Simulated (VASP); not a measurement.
Calculation: PBEsol GGA, VASP's PBE PAW potentials (set 64) (plane waves; VASP). For the alloy's cell: Run with 400 eV cut-off, 7×7×2 Γ-centred mesh, tetrahedra with Blöchl corrections, potentials Na_pv Br K_sv.

```tsv
end member	E (eV/atom)	V (Å³/atom)	gap (eV)
KBr (rock salt)	-3.2297	35.23	4.33
NaBr (rock salt)	-3.1867	25.94	4.07
```

An ordered cell with a fraction 0.75 of the second end member relaxes to

```cif
data_Br12K3Na9
_chemical_formula_sum 'Na9 Br12 K3'
_space_group_name_H-M_alt 'R-3m :H'
_space_group_IT_number 166
_space_group_name_Hall '-R 3 2"'
_cell_length_a 4.28047
_cell_length_b 4.28047
_cell_length_c 42.33043
_cell_angle_alpha 90.000
_cell_angle_beta 90.000
_cell_angle_gamma 120.000
loop_
_atom_site_label
_atom_site_type_symbol
_atom_site_symmetry_multiplicity
_atom_site_Wyckoff_symbol
_atom_site_fract_x
_atom_site_fract_y
_atom_site_fract_z
_atom_site_occupancy
Na1 Na 6 c 0.00000 0.00000 0.25407 1
Na2 Na 3 a 0.00000 0.00000 0.00000 1
Br1 Br 6 c 0.00000 0.00000 0.37304 1
Br2 Br 6 c 0.00000 0.00000 0.11846 1
K1 K 3 b 0.00000 0.00000 0.50000 1
```
(The calculation used a cell of 8 atoms; values per cell refer to that cell.)

Estimate the mixing energy, the deviation from a linear volume and the gap.

Its energy is -3.1882 eV/atom, so the mixing energy is 9 meV/atom. The volume of 27.99 Å³/atom lies -1.0 % from the linear mean. The gap is 4.08 eV against a linear mean of 4.14 eV, a bowing parameter of 0.3 eV for this ordering.
